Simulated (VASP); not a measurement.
# BeCuH3 (Pm-3m) in VASP: single point with LDA

Aim: the single point of BeCuH3 with LDA.

Everything below comes from runs of VASP 6.6.1. Logs are shortened: lines on timing, memory, paths and dates and some standing lists are left out, and cuts for length are marked.

## (1) The structure

Symmetry: Pm-3m, No. 221, cubic system. The conventional cell has a = 3.589 Å, b = 3.589 Å, c = 3.589 Å, α = 90.00°, β = 90.00°, γ = 90.00°. Cu (site symmetry m-3m) is surrounded by 12 H at 2.54 Å. Be (site symmetry m-3m) is surrounded by 6 H at 1.79 Å. Around H (site symmetry 4/mmm) lie 2 Be at 1.79 Å.

The cell was built by a generator and needn't be a form met in nature.

## (2) Single point, LDA

INCAR reads:

```
SYSTEM = BeCuH3
PREC     = Accurate       ! precision mode
ENCUT    = 520            ! plane-wave cutoff, eV
EDIFF    = 1E-7           ! SCF threshold, eV
ISMEAR   = 0              ! smearing method
SIGMA    = 0.1            ! smearing width, eV
LREAL    = .FALSE.        ! projectors in reciprocal space
LASPH    = .TRUE.         ! aspherical terms in the spheres
NELM     = 100            ! most SCF steps
ALGO     = Normal         ! electronic algorithm
ISIF     = 2              ! what is computed and relaxed
LWAVE    = .FALSE.        ! write WAVECAR
LCHARG   = .FALSE.        ! write CHGCAR
GGA      = CA             ! functional
NBANDS   = 16             ! bands
```

KPOINTS reads:

```
Automatic mesh
0
G
  6 6 6
  0 0 0
```

POSCAR reads:

```
BeCuH3
1.0
    3.5890000000      0.0000000000      0.0000000000
    0.0000000000      3.5890000000      0.0000000000
    0.0000000000      0.0000000000      3.5890000000
Cu Be H
1 1 3
Direct
    0.0000000000      0.0000000000      0.0000000000
    0.5000000000      0.5000000000      0.5000000000
    0.5000000000      0.5000000000      0.0000000000
    0.5000000000      0.0000000000      0.5000000000
    0.0000000000      0.5000000000      0.5000000000
```

Potentials or basis: VASP PAW LDA potentials, release 64 (Cu, Be, H).

On the command line:

```console
> cat potpaw_LDA.64/Cu/POTCAR potpaw_LDA.64/Be/POTCAR potpaw_LDA.64/H/POTCAR > POTCAR
> mpirun -np 1 vasp_std > vasp.out
```

OUTCAR:

```text
SYSTEM = BeCuH3
   PREC = Accurate
   ENCUT = 520
   EDIFF = 1E-7
   ISMEAR = 0
   LREAL = .FALSE.
   LASPH = .TRUE.
   NELM = 100
   ISIF = 2
   GGA = CA

 ion  position               nearest neighbor table
   1  0.000  0.000  0.000-
   2  0.500  0.500  0.500-
   3  0.500  0.500  0.000-
   4  0.500  0.000  0.500-
   5  0.000  0.500  0.500-

  LATTYP: Found a simple cubic cell.
 ALAT       =     3.5890000000

  Lattice vectors:

 A1 = (   3.5890000000,   0.0000000000,   0.0000000000)
 A2 = (   0.0000000000,   3.5890000000,   0.0000000000)
 A3 = (   0.0000000000,   0.0000000000,   3.5890000000)

Analysis of symmetry for initial positions (statically):
=====================================================================
 Subroutine PRICEL returns:
 Original cell was already a primitive cell.

 Routine SETGRP: Setting up the symmetry group for a
 simple cubic supercell.

 Subroutine GETGRP returns: Found 48 space group operations
 (whereof 48 operations were pure point group operations)
 out of a pool of 48 trial point group operations.

The static configuration has the point symmetry O_h .

Analysis of symmetry for dynamics (positions and initial velocities):
=====================================================================
 Subroutine PRICEL returns:
 Original cell was already a primitive cell.

 Routine SETGRP: Setting up the symmetry group for a
 simple cubic supercell.

 Subroutine GETGRP returns: Found 48 space group operations
 (whereof 48 operations were pure point group operations)
 out of a pool of 48 trial point group operations.

The dynamic configuration has the point symmetry O_h .

 Subroutine INISYM returns: Found 48 space group operations
 (whereof 48 operations are pure point group operations),
 and found     1 'primitive' translations

----------------------------------------------------------------------------------------

                                     Primitive cell

  volume of cell :      46.2296

  direct lattice vectors                    reciprocal lattice vectors
     3.589000000  0.000000000  0.000000000     0.278629145  0.000000000  0.000000000
     0.000000000  3.589000000  0.000000000     0.000000000  0.278629145  0.000000000
[... 87 lines left out ...]
   LREAL  =      F    real-space projection
   EDIFFG = 0.1E-05   stopping-criterion for IOM
   NSW    =      0    number of steps for IOM
   IBRION =     -1    ionic relax: 0-MD 1-quasi-New 2-CG
   NFREE  =      0    steps in history (QN), initial steepest desc. (CG)
   ISIF   =      2    stress and relaxation
   ISYM   =      2    0-nonsym 1-usesym 2-fastsym
   POTIM  = 0.5000    time-step for ionic-motion
   TEBEG  =    0.0;   TEEND  =   0.0 temperature during run
   PSTRESS=    0.0 pullay stress
   NELECT =      16.0000    total number of electrons
   NUPDOWN=      -1.0000    fix difference up-down
   EMIN   =  10.00;   EMAX   =-10.00  energy-range for DOS
   EFERMI =   0.00;   METHOD = LEGACY
   ISMEAR =     0;   SIGMA  =   0.10  broadening in eV -4-tet -1-fermi 0-gaus
   EFERMI_NEDOS =   21; number of points for ismear=-14 and -15
   IALGO  =     38    algorithm
   IMIX   =      4    mixing-type and parameters
     AMIX     =   0.40;   BMIX     =  1.00
     AMIX_MAG =   1.60;   BMIX_MAG =  1.00
  volume/ion in A,a.u.               =       9.25        62.39
  Fermi-wavevector in a.u.,A,eV,Ry     =   1.149409  2.172069 17.975224  1.321142
  Thomas-Fermi vector in A             =   2.286079
   LORBIT       =      0    0 simple, 1 ext, 2 COOP (PROOUT), +10 PAW based schemes
   GGA     = CA    functional components
   LHFCALC =     F    Hartree Fock is set to
   AEXX    =    0.0000 exact exchange contribution
   IVDW    =     0    specifies the selected vdW correction
   LEPSILON=     F    determine dielectric tensor
   LRPA    =     F    only Hartree local field effects (RPA)
 non-spin polarized calculation
 Gauss-broadening in eV      SIGMA  =   0.10
  energy-cutoff  :      520.00
  volume of cell :       46.23
 maximum number of plane-waves:      1261
 NGX is ok and might be reduce to    28
   NGX = 13   NGY = 13   NGZ = 13

 number of electron      15.9999970 magnetization

 Free energy of the ion-electron system (eV)
  ---------------------------------------------------
  ext. energy  EPLUGINS =         0.00000000
  ---------------------------------------------------
  free energy    TOTEN  =       -15.64709721 eV

  energy without entropy =      -15.64572466  energy(sigma->0) =      -15.64641094

 E-fermi :   2.1704     XC(G=0):  -9.7053

 val. band max:        2.1065255684   @ k =   0.3333   0.0000   0.0000
 cond. band min:       2.2937549970   @ k =   0.5000   0.5000   0.5000
 fundamental gap:      0.1872294285
 Fermi energy:         2.1704370107

 k-point     1 :       0.0000    0.0000    0.0000
  band No.  band energies     occupation
      1      -7.0690      2.00000
      2      -0.5627      2.00000
      3      -0.5627      2.00000
      4       0.3492      2.00000
      5       0.3492      2.00000
      6       0.3492      2.00000
[... 357 lines left out ...]
      3      -2.4329      2.00000
      4       0.4882      2.00000
      5       0.4882      2.00000
      6       1.1857      2.00000
[... 8 lines left out ...]
     15      15.6547      0.00000
     16      15.6547      0.00000

------------------------ aborting loop because EDIFF is reached ----------------------------------------

  FORCE on cell =-STRESS in cart. coord.  units (eV):
  Direction    XX          YY          ZZ          XY          YZ          ZX
  --------------------------------------------------------------------------------------
  -------------------------------------------------------------------------------------
  Total       -5.7386268     -5.7386268     -5.7386268     -0.0000000      0.0000000     -0.0000000
  in kB     -198.8832407   -198.8832407   -198.8832407     -0.0000000      0.0000000     -0.0000000
  external PRESSURE =    -198.8832407 kB  Pullay stress =       0.0000000 kB

 VOLUME and BASIS-vectors are now :
 -----------------------------------------------------------------------------
  energy-cutoff  :      520.00
  volume of cell :       46.23
      direct lattice vectors                 reciprocal lattice vectors
     3.589000000  0.000000000  0.000000000     0.278629145  0.000000000  0.000000000
     0.000000000  3.589000000  0.000000000     0.000000000  0.278629145  0.000000000
     0.000000000  0.000000000  3.589000000     0.000000000  0.000000000  0.278629145

 POSITION                                       TOTAL-FORCE (eV/Angst)
 -----------------------------------------------------------------------------------
      0.00000      0.00000      0.00000         0.000000      0.000000      0.000000
      1.79450      1.79450      1.79450         0.000000      0.000000      0.000000
      1.79450      1.79450      0.00000         0.000000      0.000000      0.000000
      1.79450      0.00000      1.79450         0.000000      0.000000      0.000000
      0.00000      1.79450      1.79450         0.000000      0.000000      0.000000
 -----------------------------------------------------------------------------------
    total drift:                               -0.000000     -0.000000     -0.000000

  FREE ENERGIE OF THE ION-ELECTRON SYSTEM (eV)
  ---------------------------------------------------
  free  energy   TOTEN  =       -15.6470972085 eV

  energy  without entropy=      -15.6457246619  energy(sigma->0) =      -15.64641094
```

OSZICAR:

```text
N       E                     dE             d eps       ncg     rms          rms(c)
DAV:   1     0.532854839250E+02    0.53285E+02   -0.67893E+03   640   0.111E+03
DAV:   2    -0.142471292240E+02   -0.67533E+02   -0.60866E+02   680   0.196E+02
DAV:   3    -0.171420561557E+02   -0.28949E+01   -0.26555E+01   872   0.430E+01
DAV:   4    -0.171760942928E+02   -0.34038E-01   -0.34004E-01   704   0.432E+00
DAV:   5    -0.171765856517E+02   -0.49136E-03   -0.49130E-03   920   0.582E-01    0.926E+00
DAV:   6    -0.180500007775E+02   -0.87342E+00   -0.21295E+01   768   0.107E+02    0.955E+00
DAV:   7    -0.158089643064E+02    0.22410E+01   -0.61935E+00   760   0.713E+01    0.315E+00
DAV:   8    -0.157191689378E+02    0.89795E-01   -0.20482E+00   840   0.332E+01    0.196E+00
DAV:   9    -0.156546159787E+02    0.64553E-01   -0.49716E-01   832   0.176E+01    0.648E-01
DAV:  10    -0.156470595302E+02    0.75564E-02   -0.37608E-02   832   0.469E+00    0.112E-01
DAV:  11    -0.156472060954E+02   -0.14657E-03   -0.29092E-03  1024   0.919E-01    0.597E-02
DAV:  12    -0.156471012829E+02    0.10481E-03   -0.28222E-04   824   0.326E-01    0.174E-02
DAV:  13    -0.156470973169E+02    0.39660E-05   -0.48361E-05   960   0.133E-01    0.536E-03
DAV:  14    -0.156470972542E+02    0.62641E-07   -0.55218E-06   808   0.427E-02    0.118E-03
DAV:  15    -0.156470972085E+02    0.45726E-07   -0.10660E-07   584   0.686E-03
   1 F= -.15647097E+02 E0= -.15646411E+02  d E =-.137255E-02
```

stdout:

```text
POSCAR found type information on POSCAR CuBeH
 POSCAR found :  3 types and       5 ions
 scaLAPACK will be used
 LDA part: xc-table for (Slater(with rela. corr.)+CA(PZ))
 , standard interpolation
 POSCAR, INCAR and KPOINTS ok, starting setup
 FFT: planning ... GRIDC
 FFT: planning ... GRID_SOFT
 FFT: planning ... GRID
 WAVECAR not read
 entering main loop
```

It took 9.1 s on 1 thread of AMD EPYC 9R14 (Zen 4), shared host; peak memory 0.12 GiB.

Results:

* Free energy: -15.6471 eV
* Pressure: -19.9 GPa
* Band gap on the k mesh: none (metal or under the smearing width)

Caveat: so large a pressure means that the cell lies far from this level's equilibrium, or that cutoff or potentials fall short.
